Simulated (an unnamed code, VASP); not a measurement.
# WSeS (2H-WSSe monolayer) in two plane-wave programs

One calculation is typed for both programs; each brings its own data sets. How far apart do they land? Of the first pair: The structure shown is the start of the unnamed-code relaxation below; VASP solves that cell, so the two are compared at the walk's first step.

Calculated with the unnamed code; plane waves, with VASP 6.6.1 beside it; PBE with D3(BJ).

## (1) Set-up

The cell holds 3 atoms: 1 Se, 1 W and 1 S. Its edges and angles: a = 3.250 Å, b = 3.250 Å, c = 38.205 Å, α = 90.0°, β = 90.0°, γ = 120.0°. Vacuum lies along c.

Structure file:

```cif
data_structure
_symmetry_space_group_name_H-M 'P 1'
_symmetry_Int_Tables_number 1
_cell_length_a 3.2500
_cell_length_b 3.2500
_cell_length_c 38.2048
_cell_angle_alpha 90.000
_cell_angle_beta 90.000
_cell_angle_gamma 120.000
_cell_volume 349.47
loop_
_atom_site_label
_atom_site_type_symbol
_atom_site_fract_x
_atom_site_fract_y
_atom_site_fract_z
_atom_site_occupancy
Se1 Se 0.33333 0.66667 0.45282 1
W2 W 0.00000 0.00000 0.50284 1
S3 S 0.33333 0.66667 0.54718 1
```

## (2) the unnamed code: relaxation, PBE with D3(BJ)

The unnamed code runs on its default PAW (the set named soft_2) files.

The two programs are compared at the cell with which this relaxation starts, whose forces are those of its first step.

The input, input.yaml:

```yaml
crystal:
  lattice:
    - [3.25, 0.0, 0.0]
    - [-1.625, 2.8145825623, 0.0]
    - [0.0, 0.0, 38.2048128075]
  atoms:
    - { symbol: Se, position: [0.3333333333, 0.6666666667, 0.4528225302] }
    - { symbol: W, position: [0.0, 0.0, 0.5028350755] }
    - { symbol: S, position: [0.3333333333, 0.6666666667, 0.5471774698] }
  periodic: [true, true, false]
kpoints:
  mp_grid: { grid: [12, 12, 1] }
hamiltonian:
  xc: pbe
  dispersion: d3bj
scf:
  occupations: { method: fermi_dirac, width: 0.05 }
  convergence: { dr2_threshold: 1.0e-09 }
relax:
  f_tol: 0.004
  max_steps: 90
  cell: {}
output:
  write_potential: true
  write_density: true
  volumetric_format: npy
```

Command:

```bash
dft run input.yaml --threads 4 --pin off --max-ram 6144MiB --backend cpu --events-out ev --progress --plain --runs-dir out
```

Numbers of over 12 decimals in the logs are rounded to 6 here.

The program printed:

```text
Warning: relax.cell: scf.convergence.dr2_threshold = 1e-9 eV is looser than the 1.62082495149e-10 eV advised for a relaxation that steers and ends on the stress (1e-10 eV for each atom of the cell: 3, times the square of relax.cell.stress_2d_tol = 0.05 N/m over 13.6 Å (the atoms' height at the walk's start and 5 Å past either face), 3.675e-2 GPa, over a crystal's default 0.05). What an SCF threshold leaves in a stress goes as its square root, and in the free energy as the threshold itself, and one threshold admits the most on a small cell: [figures from the program's tests cut] Set scf.convergence.dr2_threshold to 1.62082495149e-10 eV or tighter. [rest of the remark cut]
Engine: dft, aarch64-unknown-linux-gnu
Pseudopotentials: kind: paw
Pseudopotential: Se, paw, valence charge 16, recommended cutoff 420 eV (normal), Se.paw
Pseudopotential: W, paw, valence charge 14, recommended cutoff 420 eV (normal), W.paw
Pseudopotential: S, paw, valence charge 6, recommended cutoff 420 eV (normal), S.paw
Functional definition: PBE
  parameter kappa = 0.804
  parameter beta = 0.066725
  exchange = pbe_x(kappa = kappa, mu = beta*pi^2/3)
  correlation = pbe_c(beta = beta)
Crystal: 3 atoms, lattice volume = 349.474 Å³
Basis set: ecut = 420 eV, 6943 PW (Γ), exchange–correlation on 48×48×512 points (8 copies of the dense FFT grid, shifted against one another)
Bands: 22, of which v1, the nominal top of the filled ones, is band 18 counted from 1 (17 counted from 0)
Symmetry: 6 space group operations
Space group: P3m1 (ITA 156), of the structure as read, at distance tolerance 7.0e-5 Å
k-points: 19 of 144 (time reversal used)
Non-local potential: Se, projectors of the file, l = 0: 2, l = 1: 2, l = 2: 3, l = 3: 1
Non-local potential: W, projectors of the file, l = 0: 3, l = 1: 2, l = 2: 2, l = 3: 1
Non-local potential: S, projectors of the file, l = 0: 2, l = 1: 2, l = 2: 2
PAW form: soft (Blöchl's): semilocal exchange-correlation on the pseudo side does not see the compensation charge
PAW one-centre angular grid: Se, 590 points (default); XC on 64 Gauss nodes
PAW one-centre angular grid: W, 590 points (default); XC on 64 Gauss nodes
PAW one-centre angular grid: S, 110 points (default); XC on 64 Gauss nodes
Initial density: superposition of atomic densities (neutral atoms: chi_scale 0, normalization atom), corrected by the library's trained network
Initial wavefunctions: pseudopotential atomic-orbital guess
Functional: x = pbe(κ = 0.804, μ = 0.219515), c = pbe(β = 0.066725)
SCF iter   1: F=—  HF=-16758.460566 eV  |F-HF|=—  |Δ(HF+E_count)|=         —  Δρ=2.86e-3  dr2=2.27e-1  ethr=1.77e-3  ⟨swp⟩=13.6  Hψ=3214  notcnv=0
preconditioner: auto → Resta (q_TF=auto, 1.868 Å⁻¹)  ε∞=2.2  [insulator: Δε(μ)=1.224 eV  Ē_g=7.748 eV  σ=0.050 eV  W_gap=1.00  n_scr=22 (ndim 8)  ℏωp=8.4 eV  f_vac=0.803  D(μ)=0.00/eV (n_scr^D=0)  ε∞_Penn≈2.2  vacuum switching on, ρ_ref=4.4e-3 e/Å³]
SCF iter   2: F=—  HF=-16758.545268 eV  |F-HF|=—  |Δ(HF+E_count)|=   8.47e-2  Δρ=5.53e-3  dr2=1.33e0  ethr=6.31e-4  ⟨swp⟩=4.2  Hψ=894  notcnv=0  recentre
SCF iter   3: F=—  HF=-16758.449415 eV  |F-HF|=—  |Δ(HF+E_count)|=   9.59e-2  Δρ=1.41e-3  dr2=7.94e-3  ethr=6.31e-4  ⟨swp⟩=3.4  Hψ=723  notcnv=0
SCF iter   4: F=—  HF=-16758.454135 eV  |F-HF|=—  |Δ(HF+E_count)|=   4.72e-3  Δρ=5.98e-4  dr2=3.59e-3  ethr=2.21e-5  ⟨swp⟩=3.9  Hψ=1190  notcnv=0
SCF iter   5: F=—  HF=-16758.453596 eV  |F-HF|=—  |Δ(HF+E_count)|=   5.40e-4  Δρ=2.28e-4  dr2=7.07e-4  ethr=9.98e-6  ⟨swp⟩=2.3  Hψ=536  notcnv=0
SCF iter   6: F=—  HF=-16758.453500 eV  |F-HF|=—  |Δ(HF+E_count)|=   9.51e-5  Δρ=1.67e-4  dr2=1.78e-4  ethr=1.96e-6  ⟨swp⟩=3.3  Hψ=796  notcnv=0
SCF iter   7: F=—  HF=-16758.453467 eV  |F-HF|=—  |Δ(HF+E_count)|=   3.34e-5  Δρ=2.07e-5  dr2=4.35e-6  ethr=4.94e-7  ⟨swp⟩=3.4  Hψ=881  notcnv=0
SCF iter   8: F=—  HF=-16758.453456 eV  |F-HF|=—  |Δ(HF+E_count)|=   1.06e-5  Δρ=4.77e-6  dr2=1.09e-7  ethr=1.21e-8  ⟨swp⟩=3.5  Hψ=758  notcnv=0
SCF iter   9: F=—  HF=-16758.453455 eV  |F-HF|=—  |Δ(HF+E_count)|=   1.22e-6  Δρ=1.09e-6  dr2=9.10e-9  ethr=3.03e-10  ⟨swp⟩=3.7  Hψ=984  notcnv=0
SCF iter  10: F=—  HF=-16758.453455 eV  |F-HF|=—  |Δ(HF+E_count)|=   1.10e-8  Δρ=4.58e-7  dr2=1.58e-9  ethr=2.53e-11  ⟨swp⟩=3.2  Hψ=915  notcnv=0
SCF iter  11: F=-16758.453455 eV  HF=-16758.453455 eV  |F-HF|=8.73e-10  |Δ(HF+E_count)|=   4.73e-9  Δρ=1.70e-7  dr2=5.73e-10  ethr=2.78e-12  ⟨swp⟩=12.9  Hψ=3183  notcnv=0
[...]
SCF iter   7: F=—  HF=-16758.980457 eV  |F-HF|=—  |Δ(HF+E_count)|=   3.09e-6  Δρ=5.11e-6  dr2=8.84e-8  ethr=2.36e-9  ⟨swp⟩=3.9  Hψ=1079  notcnv=0
SCF iter   8: F=—  HF=-16758.980457 eV  |F-HF|=—  |Δ(HF+E_count)|=   3.45e-8  Δρ=1.65e-6  dr2=8.63e-9  ethr=2.45e-10  ⟨swp⟩=2.9  Hψ=824  notcnv=0
SCF iter   9: F=-16758.980457 eV  HF=-16758.980457 eV  |F-HF|=4.26e-9  |Δ(HF+E_count)|=   1.81e-8  Δρ=5.25e-7  dr2=8.27e-10  ethr=2.78e-12  ⟨swp⟩=11.3  Hψ=3962  notcnv=0
SCF 3 converged in 9 iterations: F = -16758.980457 eV  dr2 = 8.27e-10
relax step   3: F+E_penalty+E_count = -16758.98045746 eV  Δ(F+E_penalty+E_count) = -1.458e-2 eV  max|allowed force component| = 6.412e-2 eV/Å  Δτ_max = 0.0205 Å  P = -0.175 N/m  Ω = 343.611 Å³  energy of the carried Pulay correction = +1.446e-4 eV  fix = [c, alpha, beta]  reactions: c +0.000 N/m  (9 SCF iters, accepted)
[...]
relax step   4: F+E_penalty+E_count = -16758.98062913 eV  Δ(F+E_penalty+E_count) = -1.717e-4 eV  max|allowed force component| = 1.327e-2 eV/Å  Δτ_max = 0.0030 Å  P = +0.050 N/m  Ω = 343.225 Å³  energy of the carried Pulay correction = +1.542e-4 eV  fix = [c, alpha, beta]  reactions: c +0.000 N/m  (8 SCF iters, accepted)
[...]
relax step   5: F+E_penalty+E_count = -16758.98063576 eV  Δ(F+E_penalty+E_count) = -6.628e-6 eV  max|allowed force component| = 1.067e-3 eV/Å  Δτ_max = 0.0005 Å  P = +0.000 N/m  Ω = 343.325 Å³  energy of the carried Pulay correction = +1.517e-4 eV  fix = [c, alpha, beta]  reactions: c +0.000 N/m  (6 SCF iters, accepted)
[...]
relax step   6: F+E_penalty+E_count = -16758.98045890 eV  Δ(F+E_penalty+E_count) = +1.769e-4 eV  max|allowed force component| = 9.890e-4 eV/Å  Δτ_max = 0.0000 Å  P = +0.003 N/m  Ω = 343.325 Å³  fix = [c, alpha, beta]  reactions: c +0.000 N/m  stress off target by 2.86e-3 N/m on what of the cell is left free  SCF on the basis re-selected at this cell (its energy is not comparable with the rows above)  (5 SCF iters)
basis re-selected at this cell: Δ(F+E_penalty+E_count) = +1.769e-4 eV, ΔP = +0.003 N/m vs the last step (what re-selecting the basis moved, of the pressure what is left beyond the Pulay correction that the steps carried, after the strain that the cell walked since its last selection, with what the two solves' SCF thresholds leave and, on support functions, any second-order correction that the steps lacked; it is no m [...]
SCF converged after 5 iterations
Free energy (F): -16758.980459 eV
Harris-Foulkes:  -16758.980459 eV  (|F-HF|=3.97e-10)
Internal energy: -16758.980459 eV  (E = F + TS)
E sigma→0 (E₀):  -16758.980459 eV
Fermi energy:    -4.528079 eV
--- Per-component energies (eV) ---
  E_band       = -1141.771800
  E_kinetic    = 677.654168
  E_local      = -108326.640764  (includes V_loc(G=0)·N_el)
  E_nonlocal   = -566.421746
  E_hartree    = 53705.341532
  E_xc         = -469.180055
  E_vxc        = -425.657627  (∫ρ·V_xc dr)
  E_paw        = -11074.258199  (= ΣΔE_a)
  E_vpaw       = 88.611226  (= ΣTr[D̂ρ^β])
  E_aug_tail   = -0.000667  (compensation charges beyond the density's cutoff)
  E_ewald      = 49295.496589
  E_disp       = -0.971315  (pairwise vdW)
  E_smearing   = -0.000000  (= −TS)
  E_closure    = 0.000000  (closes the sum)
  Σ components = -16758.980459   (vs F -16758.980459, Δ=0.00e0)
--- Forces (eV/Å), atoms counted from 1 ---
  atom   1  Se     0.00000000    -0.00000000     0.00067471
  atom   2  W      0.00000000     0.00000000     0.00031640
  atom   3  S      0.00000000     0.00000000    -0.00098791
  max |Σ_I F_I| component: 3.20e-6 eV/Å
--- 2D stress c σ (N/m, compression-positive) ---
        0.002864       0.000000       0.000000
        0.000000       0.002864       0.000000
        0.000000       0.000000       0.000000
  P = ½ c Tr σ = 0.0029 N/m
--- Band table (eV; the first three rows and the last of 19) ---
  k-point 0: bands = [... 14 lower, -7.7013, -6.6055, -6.6055, -5.5453, -2.4177, -2.4177, -2.1755, -2.1755]
  k-point 1: bands = [... 14 lower, -7.8369, -6.7594, -6.6423, -5.5796, -2.6238, -2.5325, -2.3712, -2.1503]
  k-point 2: bands = [... 14 lower, -7.8160, -7.0252, -6.8237, -5.7933, -3.2030, -2.6181, -2.5820, -1.7357]
  k-point 18: bands = [... 14 lower, -9.1916, -8.6925, -7.7692, -5.3932, -3.5801, -2.3291, -1.5778, -0.0597]
  the weakly bound empty levels are not read free of the cell's end (no_gap_told)
--- Relaxed structure (5 steps of the walk, 5 accepted, 1 SCFs on fresh bases) ---
  F+E_penalty+E_count = -16758.98045890 eV   max|allowed force component| = 9.890e-4 eV/Å   (the final SCF, on the basis selected at the relaxed cell)
  cell:  # Å, volume = 343.3253 Å³
    - [3.221281, 0.0, 0.0]
    - [-1.610640, 2.789711, 0.0]
    - [0.0, 0.0, 38.2048128075]
  atoms:
    - { symbol: Se, position: [0.333333, 0.666667, 0.457500] }
    - { symbol: W, position: [0.0, -3.700743415524894e-17, 0.502477] }
    - { symbol: S, position: [0.333333, 0.666667, 0.542858] }
```

Run time: 24 s. Hardware: 4 threads of Arm Neoverse V1, shared host; peak memory 0.64 GiB.

## (3) VASP: single point, PBE with D3(BJ), start cell, pair 1

The same cell, functional, mesh and smearing now go to VASP, with its own data sets.

Lines of VASP's logs that name or quote its potential files are left out.

The input, INCAR:

```
SYSTEM = WSeS
PREC = Accurate
ENCUT = 520
EDIFF = 1E-06
NELM = 120
ISMEAR = -1
SIGMA = 0.05
LREAL = .FALSE.
ALGO = Normal
GGA = PE
IVDW = 12
NBANDS = 15
LASPH = .TRUE.
LORBIT = 11
LWAVE = .FALSE.
LCHARG = .FALSE.
ISIF = 2
LDIPOL = .TRUE.
IDIPOL = 3
DIPOL = 0.5 0.5 0.501
LVHAR = .TRUE.
GGA_COMPAT = .FALSE.
EFERMI = MIDGAP
NELMDL = -8
```

The input, POSCAR:

```
WSeS
1.0
    3.2500000000      0.0000000000      0.0000000000
   -1.6250000000      2.8145830000      0.0000000000
    0.0000000000      0.0000000000     38.2048130000
Se W S
1 1 1
Direct
    0.3333332149      0.6666664298      0.4528225279
    0.0000000000      0.0000000000      0.5028350747
    0.3333332149      0.6666664298      0.5471774721
```

The input, KPOINTS:

```
Automatic mesh
0
Gamma
12 12 1
0 0 0
```

PAW data sets: Se, W and S (PBE family, release 64).

Command:

```bash
mpirun -np 1 vasp_std
```

The program printed:

```text
[banner, memory and clock lines left out]
running    1 mpi-ranks, on    1 nodes
 distrk:  each k-point on    1 cores,    1 groups
 distr:  one band on    1 cores,    1 groups

 POSCAR found type information on POSCAR SeW S
 POSCAR found :  3 types and       3 ions
 LDA part: xc-table for (Slater+PW92), standard interpolation
 POSCAR, INCAR and KPOINTS ok, starting setup
 FFT: planning ... GRIDC
 FFT: planning ... GRID_SOFT
 FFT: planning ... GRID
 WAVECAR not read
 entering main loop
       N       E                     dE             d eps       ncg     rms          rms(c)
DAV:   1     0.140411929919E+03    0.14041E+03   -0.51652E+03   570   0.804E+02
DAV:   2    -0.373690406745E+01   -0.14415E+03   -0.13249E+03  1024   0.143E+02
DAV:   3    -0.232366677015E+02   -0.19500E+02   -0.19353E+02   773   0.708E+01
DAV:   4    -0.236914304501E+02   -0.45476E+00   -0.45158E+00   790   0.135E+01
DAV:   5    -0.237008394259E+02   -0.94090E-02   -0.93999E-02   738   0.188E+00
DAV:   6    -0.237012024523E+02   -0.36303E-03   -0.36300E-03   774   0.385E-01
DAV:   7    -0.237012214175E+02   -0.18965E-04   -0.18965E-04   810   0.853E-02
DAV:   8    -0.237012224682E+02   -0.10507E-05   -0.10511E-05   775   0.197E-02    0.195E+01
DAV:   9    -0.225962754877E+02    0.11049E+01   -0.41382E+00   909   0.152E+01    0.789E+00
DAV:  10    -0.225004665559E+02    0.95809E-01   -0.36140E+00   749   0.136E+01    0.592E+00
DAV:  11    -0.221661859302E+02    0.33428E+00   -0.54254E-01   760   0.656E+00    0.651E-01
DAV:  12    -0.221647383249E+02    0.14476E-02   -0.88060E-02   801   0.237E+00    0.335E-01
DAV:  13    -0.221631290589E+02    0.16093E-02   -0.12474E-02   766   0.867E-01    0.161E-01
DAV:  14    -0.221625050858E+02    0.62397E-03   -0.22604E-03   808   0.305E-01    0.113E-01
[...]
DAV:  21    -0.221623363331E+02   -0.52776E-04   -0.32774E-06   726   0.973E-03    0.433E-03
DAV:  22    -0.221623542086E+02   -0.17875E-04   -0.34736E-07   621   0.397E-03    0.165E-03
DAV:  23    -0.221623810637E+02   -0.26855E-04   -0.92241E-07   577   0.334E-03    0.126E-03
DAV:  24    -0.221623854538E+02   -0.43902E-05   -0.15783E-07   656   0.157E-03    0.993E-04
DAV:  25    -0.221623970974E+02   -0.11644E-04   -0.29754E-07   518   0.178E-03    0.705E-04
DAV:  26    -0.221623986844E+02   -0.15870E-05   -0.32332E-08   579   0.757E-04    0.530E-04
DAV:  27    -0.221624018775E+02   -0.31930E-05   -0.79826E-08   509   0.958E-04    0.344E-04
DAV:  28    -0.221624026559E+02   -0.77840E-06   -0.22288E-08   558   0.539E-04
   1 F= -.23080052E+02 E0= -.23080052E+02  d E =-.384583E-06
```

(Part 1 of 2 ends here.)

[Lines on the potential files, build, host, timing and source positions are cut from VASP's logs without a mark.]

[Logs are printed without paths, hosts, clocks, repeated set-up lines and the standing remarks that a program may print on its own settings, such as how far it seeks lower states.]

[Hosts, paths, dates, database ids (printed as entryN), source tags and the programs' standing remarks are cut or masked in the printed files.]

[VASP runs that did not converge can be left out without a line of their own.]
